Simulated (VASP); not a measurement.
Method: PBE GGA, VASP's PBE PAW potentials (set 64) (plane waves; VASP).

VASP ran on this input.

### INCAR
```
ALGO  =  Normal
EDIFF  =  1E-6
EDIFFG  =  -0.02
ENCUT  =  500
GGA  =  PE
IBRION  =  2
ISIF  =  3
ISMEAR  =  1
LASPH  =  .TRUE.
LCHARG  =  .FALSE.
LMAXMIX  =  6
LREAL  =  .FALSE.
LWAVE  =  .FALSE.
NELM  =  100
NSW  =  40
PREC  =  Accurate
PSTRESS  =  50
SIGMA  =  0.1
SYSTEM  =  HgSe
```

POSCAR:
```
HgSe
1.0
  0.0000000000   3.1346522987   3.1346522987
  3.1346522987   0.0000000000   3.1346522987
  3.1346522987   3.1346522987   0.0000000000
Hg Se
1 1
direct
  0.0000000000   0.0000000000   0.0000000000
  0.2500000000   0.2500000000   0.2500000000
```

**KPOINTS**
```
Automatic mesh
0
Gamma
10 10 10
0 0 0
```

POTCAR, in this order: Hg Se (PBE.64 set). Program: vasp_std.

Output

OSZICAR:
```
       N       E                     dE             d eps       ncg     rms          rms(c)
DAV:   1     0.110754953088E+03    0.11075E+03   -0.82991E+03  1230   0.118E+03
DAV:   2     0.533145735055E+00   -0.11022E+03   -0.10395E+03  1402   0.273E+02
DAV:   3    -0.436676658051E+01   -0.48999E+01   -0.48776E+01  1467   0.586E+01
DAV:   4    -0.439380962371E+01   -0.27043E-01   -0.27039E-01  1327   0.455E+00
DAV:   5    -0.439396687512E+01   -0.15725E-03   -0.15725E-03  1437   0.326E-01    0.676E+00
DAV:   6    -0.409772332367E+01    0.29624E+00   -0.62768E-01  1754   0.118E+01    0.538E+00
DAV:   7    -0.408977691398E+01    0.79464E-02   -0.12027E-01  1317   0.282E+00    0.252E+00
DAV:   8    -0.408911481149E+01    0.66210E-03   -0.13911E-02  1272   0.167E+00    0.196E-01
DAV:   9    -0.408895851969E+01    0.15629E-03   -0.20917E-03  1427   0.703E-01    0.706E-02
DAV:  10    -0.408896251013E+01   -0.39904E-05   -0.19976E-04  1277   0.201E-01    0.334E-02
DAV:  11    -0.408897977436E+01   -0.17264E-04   -0.53004E-05  1287   0.828E-02    0.119E-02
DAV:  12    -0.408897752917E+01    0.22452E-05   -0.11519E-05  1333   0.496E-02    0.517E-03
DAV:  13    -0.408897782238E+01   -0.29321E-06   -0.16571E-06  1121   0.872E-03
   1 F= -.21665168E+01 E0= -.21665797E+01  d E =-.216652E+01
       N       E                     dE             d eps       ncg     rms          rms(c)
DAV:   1    -0.736492774290E+01   -0.32760E+01   -0.66530E+01  1312   0.100E+02    0.118E+01
DAV:   2    -0.413893737114E+01    0.32260E+01   -0.94147E+00  1302   0.466E+01    0.311E+00
DAV:   3    -0.391767269729E+01    0.22126E+00   -0.83211E-01  1257   0.818E+00    0.270E+00
DAV:   4    -0.389844595454E+01    0.19227E-01   -0.43377E-02  1297   0.178E+00    0.120E+00
DAV:   5    -0.389657365249E+01    0.18723E-02   -0.47625E-03  1447   0.888E-01    0.628E-01
DAV:   6    -0.389694674137E+01   -0.37309E-03   -0.24041E-03  1347   0.516E-01    0.622E-02
DAV:   7    -0.389698251686E+01   -0.35775E-04   -0.17195E-04  1497   0.168E-01    0.446E-02
DAV:   8    -0.389699656838E+01   -0.14052E-04   -0.23948E-05  1307   0.333E-02    0.884E-03
DAV:   9    -0.389699663437E+01   -0.65995E-07   -0.36527E-06  1408   0.249E-02
   2 F= -.22295406E+01 E0= -.22296138E+01  d E =-.630238E-01
       N       E                     dE             d eps       ncg     rms          rms(c)
DAV:   1    -0.438889149180E+01   -0.49189E+00   -0.79985E+00  1267   0.375E+01    0.534E+00
DAV:   2    -0.405819805152E+01    0.33069E+00   -0.75637E-01  1272   0.136E+01    0.203E+00
DAV:   3    -0.401816392436E+01    0.40034E-01   -0.96845E-02  1282   0.354E+00    0.197E+00
DAV:   4    -0.401227517640E+01    0.58887E-02   -0.10111E-02  1262   0.809E-01    0.329E-01
DAV:   5    -0.401177314641E+01    0.50203E-03   -0.18000E-03  1417   0.646E-01    0.762E-02
DAV:   6    -0.401179717085E+01   -0.24024E-04   -0.26991E-04  1282   0.161E-01    0.256E-02
DAV:   7    -0.401180748178E+01   -0.10311E-04   -0.11744E-05  1432   0.283E-02    0.145E-02
DAV:   8    -0.401180872414E+01   -0.12424E-05   -0.11893E-06  1072   0.111E-02    0.185E-03
DAV:   9    -0.401180898200E+01   -0.25786E-06   -0.20734E-07   941   0.424E-03
   3 F= -.22593710E+01 E0= -.22594415E+01  d E =-.928542E-01
```

File OUTCAR:
```
------------------------ aborting loop because EDIFF is reached ----------------------------------------
  FORCE on cell =-STRESS in cart. coord.  units (eV):
  Direction    XX          YY          ZZ          XY          YZ          ZX
  --------------------------------------------------------------------------------------
  Total        1.7502107      1.7502107      1.7502107     -0.0000000     -0.0000000      0.0000000
  in kB       49.9364510     49.9364510     49.9364510     -0.0000000     -0.0000000      0.0000000
  external PRESSURE =      -0.0635490 kB  Pullay stress =      50.0000000 kB
  volume of cell :       56.15
      direct lattice vectors                 reciprocal lattice vectors
     0.000000000  3.039375912  3.039375912    -0.164507456  0.164507456  0.164507456
     3.039375912  0.000000000  3.039375912     0.164507456 -0.164507456  0.164507456
     3.039375912  3.039375912  0.000000000     0.164507456  0.164507456 -0.164507456
  FREE ENERGIE OF THE ION-ELECTRON SYSTEM (eV)
  ---------------------------------------------------
  free  energy   TOTEN  =        -4.0118089820 eV

  energy  without entropy=       -4.0120205617  energy(sigma->0) =       -4.01187951
  enthalpy is  TOTEN    =        -2.2593709523 eV   P V=        1.7524380297

 reached required accuracy - stopping structural energy minimisation
```
(Selected blocks of OUTCAR.)

**CONTCAR**
```
HgSe
   1.00000000000000
     0.0000000000000000    3.0393759119202333    3.0393759119202333
     3.0393759119202333    0.0000000000000000    3.0393759119202333
     3.0393759119202333    3.0393759119202333    0.0000000000000000
  Hg              Se
     1     1
Direct
     0.0000000000000000    0.0000000000000000    0.0000000000000000
     0.2500000000000000    0.2500000000000000    0.2500000000000000
```

Energy and stress use the plane-wave basis of the starting cell.

The compound is HgSe in the zinc blende structure. This run relaxes it under an external pressure of 5 GPa. Symmetry was kept, so distortions that lower it aren't found.
